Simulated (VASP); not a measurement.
All values below come from PBEsol GGA, VASP's PBE PAW potentials (set 64) (plane waves; VASP).

The input files of a VASP run:

INCAR:
```
GGA = PS
SYSTEM = AlB2
LCHARG = F
LREAL = F   ! projection in real space or not
NELM = 100   ! most electronic steps
LASPH = T   ! aspherical one-centre terms
EDIFF = 1E-7
ISMEAR = 1   ! Methfessel-Paxton
ENCUT = 600
PREC = Accurate
ALGO = Normal
ISIF = 2
LWAVE = F
SIGMA = 0.1   ! width (eV)
```

File KPOINTS:
```
K-points
0
Gamma
12 12 10
0 0 0
```

POSCAR:
```
AlB2
1.0
  1.4989122960  -2.5961917931   0.0000000000
  1.4989122960   2.5961917931   0.0000000000
  0.0000000000   0.0000000000   3.2711060966
Al B
1 2
Cartesian
  0.0000000000   0.0000000000   3.2711060966
  1.4989122960   0.8653989952   1.6355530483
  1.4989122960  -0.8653989952   1.6355530483
```

POTCAR, in this order: Al B (PBE.64 set). Program: vasp_std.

What VASP printed:

**OUTCAR**
```
 ion  position               nearest neighbor table
   1  0.000  0.000  0.000-   2 2.38   3 2.38   2 2.38   3 2.38   3 2.38   3 2.38   2 2.38   2 2.38
                             3 2.38   3 2.38   2 2.38   2 2.38
   2  0.333  0.667  0.500-   3 1.73   3 1.73   3 1.73   1 2.38   1 2.38   1 2.38   1 2.38   1 2.38
                             1 2.38
   3  0.667  0.333  0.500-   2 1.73   2 1.73   2 1.73   1 2.38   1 2.38   1 2.38   1 2.38   1 2.38
                             1 2.38
  LATTYP: Found a hexagonal cell.
 ALAT       =     2.9978241939
 C/A-ratio  =     1.0911600831
 Subroutine PRICEL returns:
 Original cell was already a primitive cell.
 Subroutine GETGRP returns: Found 24 space group operations
The static configuration has the point symmetry D_6h.
The dynamic configuration has the point symmetry D_6h.
 Subroutine INISYM returns: Found 24 space group operations
 Subroutine IBZKPT returns following result:
 Found    114 irreducible k-points:

 Following reciprocal coordinates:
            Coordinates               Weight
  0.000000  0.000000  0.000000      1.000000
  0.083333  0.000000  0.000000      6.000000
  0.166667  0.000000  0.000000      6.000000
  0.250000  0.000000  0.000000      6.000000
...
```

**OSZICAR**
```
       N       E                     dE             d eps       ncg     rms          rms(c)
DAV:   1     0.889187304353E+01    0.88919E+01   -0.42267E+03  1856   0.988E+02
DAV:   2    -0.193982390418E+02   -0.28290E+02   -0.27214E+02  2528   0.135E+02
DAV:   3    -0.198813337799E+02   -0.48309E+00   -0.47912E+00  2512   0.192E+01
DAV:   4    -0.198827549169E+02   -0.14211E-02   -0.14211E-02  2744   0.857E-01
DAV:   5    -0.198827558590E+02   -0.94212E-06   -0.94214E-06  2600   0.190E-02    0.553E+00
DAV:   6    -0.185756559016E+02    0.13071E+01   -0.28803E+00  2072   0.988E+00    0.256E+00
DAV:   7    -0.183900909640E+02    0.18556E+00   -0.89367E-01  2392   0.555E+00    0.883E-01
DAV:   8    -0.183862112404E+02    0.38797E-02   -0.12314E-02  2048   0.127E+00    0.147E-01
DAV:   9    -0.183861170395E+02    0.94201E-04   -0.50486E-04  2664   0.156E-01    0.602E-02
DAV:  10    -0.183861173156E+02   -0.27608E-06   -0.80073E-06  2416   0.286E-02    0.157E-02
DAV:  11    -0.183861172953E+02    0.20305E-07   -0.53287E-07  2704   0.685E-03
   1 F= -.18386117E+02 E0= -.18386280E+02  d E =0.486685E-03
```

File OUTCAR:
```
------------------------ aborting loop because EDIFF is reached ----------------------------------------
  FORCE on cell =-STRESS in cart. coord.  units (eV):
  Direction    XX          YY          ZZ          XY          YZ          ZX
  --------------------------------------------------------------------------------------
  Total        0.0600497      0.0600497     -0.2417125      0.0000000      0.0000000     -0.0000000
  in kB        3.7790609      3.7790595    -15.2115037      0.0000000      0.0000000     -0.0000000
  external PRESSURE =      -2.5511278 kB  Pullay stress =       0.0000000 kB
  volume of cell :       25.46
      direct lattice vectors                 reciprocal lattice vectors
     1.498912296 -2.596191793  0.000000000     0.333575221 -0.192589778  0.000000000
     1.498912296  2.596191793  0.000000000     0.333575221  0.192589778  0.000000000
     0.000000000  0.000000000  3.271106097     0.000000000  0.000000000  0.305706990
 POSITION                                       TOTAL-FORCE (eV/Angst)
 -----------------------------------------------------------------------------------
      0.00000      0.00000      0.00000         0.000000      0.000000      0.000000
      1.49891      0.86540      1.63555        -0.000000     -0.000000      0.000000
      1.49891     -0.86540      1.63555        -0.000000      0.000000      0.000000
 -----------------------------------------------------------------------------------
    total drift:                                0.000000     -0.000000      0.000000
  FREE ENERGIE OF THE ION-ELECTRON SYSTEM (eV)
  ---------------------------------------------------
  free  energy   TOTEN  =       -18.3861172953 eV

  energy  without entropy=      -18.3866039805  energy(sigma->0) =      -18.38627952
```
(Selected blocks of OUTCAR.)

The compound is AlB2 in the AlB2 type structure. It was relaxed first. The electron count is odd and the run is not spin-polarised, which forces a metal.
